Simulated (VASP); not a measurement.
# YbB: equation of state with PBE

YbB:

```
CELL_PARAMETERS angstrom
3.16885 0.00000 0.00000
0.00000 3.16885 0.00000
0.00000 0.00000 3.16885
ATOMIC_POSITIONS crystal
Yb 0.00000 0.00000 0.00000
B 0.50000 0.50000 0.50000
```

The cell was built by a generator and needn't be a form met in nature.

```yaml
Program: VASP 6.6.1
Task: equation of state
Functional: PBE
Potentials_or_basis: VASP PAW PBE potentials, release 64 (Yb, B)
Cutoff: 520 eV
k_mesh: 8 × 8 × 8
Occupations: fermi-dirac, width 0.05 eV
Spin: collinear spin, ferromagnetic start
Starting_moments: "[1.0, 0.0] μB"
Further_INCAR_settings: ALGO = Normal; EDIFF = 1e-07; NBANDS = 24
```

```json
{
 "Equilibrium volume": "15.94 Å³/atom",
 "Bulk modulus": "83 GPa",
 "Pressure derivative of the bulk modulus": "4.1"
}
```

Energy against volume, from the lowest point:
```
volume (Å³/atom)  energy (meV/atom)
          14.956              17.48
          15.274               7.69
          15.592               2.01
          15.910               0.00
          16.228               1.32
          16.547               5.66
          16.865              12.72
```

All runs of the series together: 12 min on 1 thread of Intel(R) Xeon(R) Platinum 8559C (Emerald Rapids) (shared host).

Caveat: without U or exact exchange the f levels are misplaced, which can close gaps and shift moments and volumes. The state reached can hang on the start; a lower one may exist.
